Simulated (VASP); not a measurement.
OSZICAR of a VASP run on PtTe₂ (1T layered):

OSZICAR:
```
       N       E                     dE             d eps       ncg     rms          rms(c)
DAV:   1     0.103767368046E+03    0.10377E+03   -0.90500E+03  1516   0.117E+03
DAV:   2    -0.114404500268E+02   -0.11521E+03   -0.11257E+03  1934   0.214E+02
DAV:   3    -0.156777614661E+02   -0.42373E+01   -0.42106E+01  1773   0.437E+01
DAV:   4    -0.157327944845E+02   -0.55033E-01   -0.55022E-01  2071   0.545E+00
DAV:   5    -0.157336000856E+02   -0.80560E-03   -0.80560E-03  1808   0.538E-01    0.138E+01
DAV:   6    -0.154239600256E+02    0.30964E+00   -0.28277E+00  1584   0.152E+01    0.906E+00
DAV:   7    -0.153020246107E+02    0.12194E+00   -0.66660E-01  1535   0.835E+00    0.390E+00
DAV:   8    -0.152728586307E+02    0.29166E-01   -0.76737E-02  1591   0.231E+00    0.107E+00
DAV:   9    -0.152704898518E+02    0.23688E-02   -0.96231E-03  1745   0.889E-01    0.522E-01
DAV:  10    -0.152704695277E+02    0.20324E-04   -0.12942E-03  1717   0.262E-01    0.873E-02
DAV:  11    -0.152704269368E+02    0.42591E-04   -0.25686E-04  1661   0.141E-01    0.340E-02
DAV:  12    -0.152704276732E+02   -0.73648E-06   -0.14940E-05  1731   0.292E-02    0.326E-02
DAV:  13    -0.152704269341E+02    0.73915E-06   -0.17834E-06  1691   0.891E-03    0.708E-03
DAV:  14    -0.152704262288E+02    0.70529E-06   -0.27384E-06  1647   0.152E-02    0.203E-03
DAV:  15    -0.152704262704E+02   -0.41611E-07   -0.12839E-07   834   0.265E-03
   1 F= -.15270426E+02 E0= -.15270680E+02  d E =0.759707E-03
```

Question: Which electronic solver shows in the log?

Answer: It is blocked Davidson (ALGO = Normal, or the opening steps of other solvers). The INCAR had ALGO = Normal.

Question: Can the final energy be trusted as converged?

Answer: The calculation finished and met its thresholds. It stopped with EDIFF = 1E-7, NELM = 100 (PBEsol GGA, plane waves, VASP's PBE PAW potentials (set 64)).

The compound is PtTe2 in the 1T layered structure. It was relaxed first.
